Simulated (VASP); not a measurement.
A convergence study with VASP on Sr (space group Fm-3m): a few settings are varied, all else stays as given below, so the limit is that of these other settings.

```
CELL_PARAMETERS angstrom
      0.00000     3.03088     3.03088
      3.03088     0.00000     3.03088
      3.03088     3.03088     0.00000
ATOMIC_POSITIONS crystal
  Sr 0.00000 0.00000 0.00000
```

Calculation: PBE GGA, VASP's PBE PAW potentials (set 64) (plane waves; VASP). The last row used: 300 eV cut-off, 20×20×20 Γ-centred mesh shifted by (0.5, 0.5, 0.5), Fermi-Dirac smearing of 0.10 eV, potentials Sr_sv.

| setting | E (eV/atom) | pressure (GPa) | irreducible k-points |
|---|---|---|---|
| 2×2×2 mesh | -1.6618 | 0.26 | 2 |
| 3×3×3 mesh | -1.5873 | -0.12 | 6 |
| 4×4×4 mesh | -1.6348 | -0.26 | 10 |
| 5×5×5 mesh | -1.6385 | ? | 19 |
| 6×6×6 mesh | ? | -0.22 | 28 |
| 7×7×7 mesh | -1.6391 | -0.21 | 44 |
| 8×8×8 mesh | -1.6387 | -0.22 | 60 |
| 9×9×9 mesh | -1.6385 | -0.22 | 85 |
| 10×10×10 mesh | -1.6385 | -0.22 | 110 |
| 11×11×11 mesh | -1.6385 | -0.22 | 146 |
| 12×12×12 mesh | -1.6385 | -0.22 | 182 |
| 14×14×14 mesh | -1.6385 | -0.22 | 280 |
| 15×15×15 mesh | -1.6385 | -0.22 | 344 |
| 17×17×17 mesh | -1.6385 | -0.22 | 489 |
| 18×18×18 mesh | -1.6385 | -0.22 | 570 |
| 20×20×20 mesh | -1.6385 | -0.22 | 770 |

Problem. Complete the blanks.

Solution. 
- 5×5×5 mesh, pressure (GPa): -0.24
- 6×6×6 mesh, E (eV/atom): -1.6384

Left out are rungs that failed or repeat a setting and relaxations that didn't move; long series are thinned to 24 rows.

The structure is a typed Sr crystal (space group no. 225). The cell was not relaxed at this level.
